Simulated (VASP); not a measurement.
```xyz
2
Lattice="2.8379 0.0000 0.0000 0.0000 2.8379 0.0000 0.0000 0.0000 3.7207" Properties=species:S:1:pos:R:3 pbc="T T T"
Cu     0.0000     0.0000     0.0000
Au     1.4190     1.4190     1.8604
```

Method: PBE GGA, VASP's PBE PAW potentials (set 64) (plane waves; VASP). Run with 480 eV cut-off, 12×12×10 Γ-centred mesh, first-order Methfessel-Paxton smearing of 0.10 eV, potentials Cu Au.

Problem. The ions, cell shape and volume at an external pressure of 1.0 GPa are relaxed. Give the cell that the relaxation ends in.

Solution. 
```xyz
2
Lattice="2.8923 0.0000 0.0000 0.0000 2.8923 0.0000 0.0000 0.0000 3.5600" Properties=species:S:1:pos:R:3 pbc="T T T"
Cu     0.0000     0.0000     0.0000
Au     1.4461     1.4461     1.7800
```
Space group P4/mmm (123), at a tolerance of 0.03 Å.

Problem. How do energy and volume change from the first to the last step?

Solution. The energy (σ→0) changes by -3.9 meV/atom and the volume by -0.6 %, in 11 ionic steps.

The compound is CuAu in the L1_0 structure. This run relaxes it under an external pressure of 1 GPa. Symmetry was kept, so distortions that lower it aren't found.
